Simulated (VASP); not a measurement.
These are PBE GGA, VASP's PBE PAW potentials (set 64) (plane waves; VASP 6.6.1) values and carry that method's errors.

VASP input:

### POSCAR
```
NaF
1
    0.0000000000     2.3692787814     2.3692787814
    2.3692787814     0.0000000000     2.3692787814
    2.3692787814     2.3692787814     0.0000000000
Na F
1 1
Direct
  0.0000000000   0.0000000000   0.0000000000
  0.5000000000   0.5000000000   0.5000000000
```

INCAR:
```
SYSTEM  =  NaF
PREC  =  Accurate; ENCUT  =  520; LREAL  =  .FALSE.
LASPH  =  .TRUE.
EDIFF  =  1E-6; NELM  =  100; ALGO  =  Normal
ISMEAR  =  0; SIGMA  =  0.05
GGA  =  PE
LWAVE  =  .TRUE.; LCHARG  =  .FALSE.
```

File KPOINTS:
```
Automatic mesh
0
Gamma
8 8 8
0 0 0
```

POTCAR, in this order: Na_pv F (PBE.64 set). Program: vasp_std.

Output of the run:

File OSZICAR:
```
       N       E                     dE             d eps       ncg     rms          rms(c)
DAV:   1     0.112445651021E+03    0.11245E+03   -0.82322E+03   667   0.153E+03
DAV:   2    -0.315479263470E+01   -0.11560E+03   -0.10870E+03   685   0.367E+02
DAV:   3    -0.941521980910E+01   -0.62604E+01   -0.62342E+01   722   0.873E+01
DAV:   4    -0.947736041774E+01   -0.62141E-01   -0.62120E-01   692   0.945E+00
DAV:   5    -0.947805284658E+01   -0.69243E-03   -0.69242E-03   743   0.102E+00    0.543E+00
DAV:   6    -0.857792511869E+01    0.90013E+00   -0.39879E+00   755   0.183E+01    0.190E+00
DAV:   7    -0.856572468207E+01    0.12200E-01   -0.31777E-02   653   0.262E+00    0.105E+00
DAV:   8    -0.856701613423E+01   -0.12915E-02   -0.31178E-02   641   0.471E+00    0.126E-01
DAV:   9    -0.856799100728E+01   -0.97487E-03   -0.43682E-03   704   0.694E-01    0.978E-02
DAV:  10    -0.856788954470E+01    0.10146E-03   -0.61412E-04   686   0.307E-01    0.777E-03
DAV:  11    -0.856788819715E+01    0.13476E-05   -0.17371E-05   734   0.105E-01    0.336E-03
DAV:  12    -0.856788841378E+01   -0.21663E-06   -0.15778E-06   656   0.289E-02
   1 F= -.85678884E+01 E0= -.85678884E+01  d E =-.106284E-14
```

File OUTCAR:
```
------------------------ aborting loop because EDIFF is reached ----------------------------------------
  FORCE on cell =-STRESS in cart. coord.  units (eV):
  Direction    XX          YY          ZZ          XY          YZ          ZX
  --------------------------------------------------------------------------------------
  Total       -0.1943390     -0.1943390     -0.1943390     -0.0000000     -0.0000000      0.0000000
  in kB      -11.7055579    -11.7055579    -11.7055579     -0.0000000     -0.0000000      0.0000000
  external PRESSURE =     -11.7055579 kB  Pullay stress =       0.0000000 kB
  volume of cell :       26.60
      direct lattice vectors                 reciprocal lattice vectors
     0.000000000  2.369278781  2.369278781    -0.211034684  0.211034684  0.211034684
     2.369278781  0.000000000  2.369278781     0.211034684 -0.211034684  0.211034684
     2.369278781  2.369278781  0.000000000     0.211034684  0.211034684 -0.211034684
  FREE ENERGIE OF THE ION-ELECTRON SYSTEM (eV)
  ---------------------------------------------------
  free  energy   TOTEN  =        -8.5678884138 eV

  energy  without entropy=       -8.5678884138  energy(sigma->0) =       -8.56788841
```
(Selected blocks of OUTCAR.)

The compound is NaF in the rock salt structure. The cell was held fixed and isn't at equilibrium for these settings: the negative pressure (-11.7 kB) means that it would shrink if relaxed.
